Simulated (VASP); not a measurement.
These are PBEsol GGA, VASP's PBE PAW potentials (set 64) (plane waves; VASP) values and carry that method's errors.

The input files of a VASP run:

File KPOINTS:
```
Automatic mesh
0
Gamma
6 6 6
0 0 0
```

POSCAR:
```
TlIO3
1
    3.0986047275     1.7889799417     2.6263386252
   -3.0986047275     1.7889799417     2.6263386252
   -0.0000000000    -3.5779608559     2.6263386176
Tl I O
1 1 3
Direct
 -0.0047186387  -0.0047186387  -0.0047186387
  0.4900047532   0.4900047532   0.4900047532
  0.9288314118   0.4617762368   0.4617762368
  0.4617762368   0.9288314118   0.4617762368
  0.4617762368   0.4617762368   0.9288314118
```

### INCAR
```
ISMEAR=0   ! Gaussian
SIGMA=0.01
ALGO=Normal
ENCUT=520
LCHARG=.False.
LWAVE=.False.
ISIF=2
LREAL=.False.
LCALCPOL=.True.
DIPOL=0.123 0.137 0.151
EDIFF=1E-7   ! SCF stop (eV)
LMAXMIX=4   ! l cut-off of mixed one-centre charges
SYSTEM=TlIO3
PREC=Accurate
GGA=PS
LASPH=.True.   ! aspherical one-centre terms
NELM=100   ! most electronic steps
```

POTCAR, in this order: Tl_d I O (PBE.64 set). Program: vasp_std.

Output

File OSZICAR:
```
       N       E                     dE             d eps       ncg     rms          rms(c)
DAV:   1     0.242667917135E+03    0.24267E+03   -0.20025E+04  1496   0.152E+03
DAV:   2    -0.126605610980E+02   -0.25533E+03   -0.25013E+03  1824   0.328E+02
DAV:   3    -0.278340941850E+02   -0.15174E+02   -0.15125E+02  1745   0.813E+01
DAV:   4    -0.280635242542E+02   -0.22943E+00   -0.22909E+00  1842   0.999E+00
DAV:   5    -0.280664633146E+02   -0.29391E-02   -0.29306E-02  1747   0.111E+00    0.282E+01
DAV:   6    -0.227669179055E+02    0.52995E+01   -0.28378E+01  1598   0.322E+01    0.133E+01
DAV:   7    -0.225491691555E+02    0.21775E+00   -0.29344E+00  1717   0.108E+01    0.148E+01
DAV:   8    -0.225169165590E+02    0.32253E-01   -0.17182E-01  1858   0.247E+00    0.108E+01
DAV:   9    -0.224902076416E+02    0.26709E-01   -0.11593E-01  1840   0.219E+00    0.147E+00
DAV:  10    -0.224838599880E+02    0.63477E-02   -0.30715E-02  1753   0.115E+00    0.200E+00
DAV:  11    -0.224840788365E+02   -0.21885E-03   -0.22142E-03  1794   0.280E-01    0.146E+00
DAV:  12    -0.224841845392E+02   -0.10570E-03   -0.28404E-04  1752   0.106E-01    0.763E-01
DAV:  13    -0.224841016971E+02    0.82842E-04   -0.11726E-04  1783   0.758E-02    0.151E-01
DAV:  14    -0.224840924916E+02    0.92054E-05   -0.22201E-05  1891   0.273E-02    0.939E-02
DAV:  15    -0.224840722322E+02    0.20259E-04   -0.41432E-05  1745   0.405E-02    0.208E-02
DAV:  16    -0.224840707004E+02    0.15319E-05   -0.62550E-06  1840   0.144E-02    0.708E-03
DAV:  17    -0.224840697165E+02    0.98383E-06   -0.57254E-06  1738   0.146E-02    0.153E-02
DAV:  18    -0.224840698195E+02   -0.10292E-06   -0.47007E-07  1689   0.465E-03    0.624E-03
DAV:  19    -0.224840698949E+02   -0.75464E-07   -0.68404E-08   953   0.161E-03
   1 F= -.22484070E+02 E0= -.22484070E+02  d E =-.559042E-49
```

OUTCAR:
```
------------------------ aborting loop because EDIFF is reached ----------------------------------------
  FORCE on cell =-STRESS in cart. coord.  units (eV):
  Direction    XX          YY          ZZ          XY          YZ          ZX
  --------------------------------------------------------------------------------------
  Total       -4.4107704     -4.4107704     -4.4570402      0.0000000      0.0000005      0.0000000
  in kB      -80.9005239    -80.9005232    -81.7491852      0.0000000      0.0000100      0.0000000
  external PRESSURE =     -81.1834108 kB  Pullay stress =       0.0000000 kB
  volume of cell :       87.35
      direct lattice vectors                 reciprocal lattice vectors
     3.098604728  1.788979942  2.626338625     0.161362950  0.093162943  0.126919416
    -3.098604728  1.788979942  2.626338625    -0.161362950  0.093162943  0.126919416
     0.000000000 -3.577960856  2.626338618     0.000000000 -0.186325886  0.126919381
 POSITION                                       TOTAL-FORCE (eV/Angst)
 -----------------------------------------------------------------------------------
      0.00000     -0.00000      7.84184         0.000000      0.000000     -0.001602
      0.00000     -0.00000      3.86076         0.000000     -0.000000      3.238029
      1.44722      0.83555      4.86499        -1.222326     -0.705710     -1.078809
     -1.44722      0.83555      4.86499         1.222326     -0.705710     -1.078809
      0.00000     -1.67111      4.86499         0.000000      1.411421     -1.078809
 -----------------------------------------------------------------------------------
    total drift:                                0.000000      0.000009      0.000045
  FREE ENERGIE OF THE ION-ELECTRON SYSTEM (eV)
  ---------------------------------------------------
  free  energy   TOTEN  =       -22.4840698949 eV

  energy  without entropy=      -22.4840698949  energy(sigma->0) =      -22.48406989

            Ionic dipole moment: p[ion]=(     1.64846     2.85521    25.81949 ) |e| Angst

 Total electronic dipole moment: p[elc]=(     0.00000    -0.00000     4.79254 ) |e| Angst
```
(Selected blocks of OUTCAR.)

The structure comes from a computed database's TlIO3 entry (R3m); how it stands against other phases isn't given here. It was relaxed first, and its atoms were then moved 0.3 of the way towards a centrosymmetric arrangement. So this is a point on a polarization path, not the relaxed crystal, and the forces are large.
